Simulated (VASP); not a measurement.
Given:

```yaml
crystal:
  lattice:
    - [-2.21444, 2.21444, 3.36157]
    - [2.21444, -2.21444, 3.36157]
    - [2.21444, 2.21444, -3.36157]
  atoms:
    - { symbol: B, position: [0.75000, 0.25000, 0.50000] }
    - { symbol: P, position: [0.00000, 0.00000, 0.00000] }
    - { symbol: O, position: [0.38541, 0.25901, 0.39046] }
    - { symbol: O, position: [0.86855, 0.99495, 0.60954] }
    - { symbol: O, position: [0.00505, 0.61459, 0.87360] }
    - { symbol: O, position: [0.74099, 0.13145, 0.12640] }
```

Computed with PBE GGA, VASP's PBE PAW potentials (set 64) (plane waves; VASP 6.6.1). Numerical set-up: 520 eV cut-off, Gaussian smearing of 0.050 eV, potentials B P O.

**Question.** Give the energies of bands 6 to 19 at the high-symmetry points, in eV from the valence-band maximum.

**Answer.** 
```
band      Γ      X      P      N      M      S      R
----  -----  -----  -----  -----  -----  -----  -----
6     -6.95  -8.46  -8.40  -7.13  -7.98  -7.74  -8.24
7     -6.95  -5.87  -6.04  -6.46  -6.04  -6.29  -5.98
8     -6.34  -5.79  -5.93  -6.11  -6.04  -5.88  -5.94
9     -3.14  -3.26  -3.30  -3.33  -2.94  -3.44  -3.35
10    -2.19  -3.25  -3.18  -2.78  -2.58  -2.77  -3.19
11    -1.44  -2.27  -1.98  -2.28  -2.30  -2.45  -2.21
12    -1.23  -2.18  -1.89  -1.63  -2.30  -1.88  -2.15
13    -1.23  -0.93  -1.05  -1.44  -2.03  -1.33  -1.04
14    -1.11  -0.56  -0.56  -0.69  -1.83  -1.21  -0.75
15    -0.14  -0.12  -0.26  -0.33   0.00  -0.27  -0.30
16    -0.14  -0.11  -0.25  -0.03   0.00  -0.10  -0.16
17     7.26   9.20   9.23   8.80   9.67   9.15   9.24
18     8.51   9.76   9.49   9.53   9.67   9.41   9.60
19    10.42   9.83   9.93  10.09   9.76  10.12   9.90
```

The gap is indirect, 7.26 eV, from the valence maximum at M to the conduction minimum at Γ.

The compound is BPO4 in the sg82 structure. It was relaxed first, which changed the volume by +5 %.
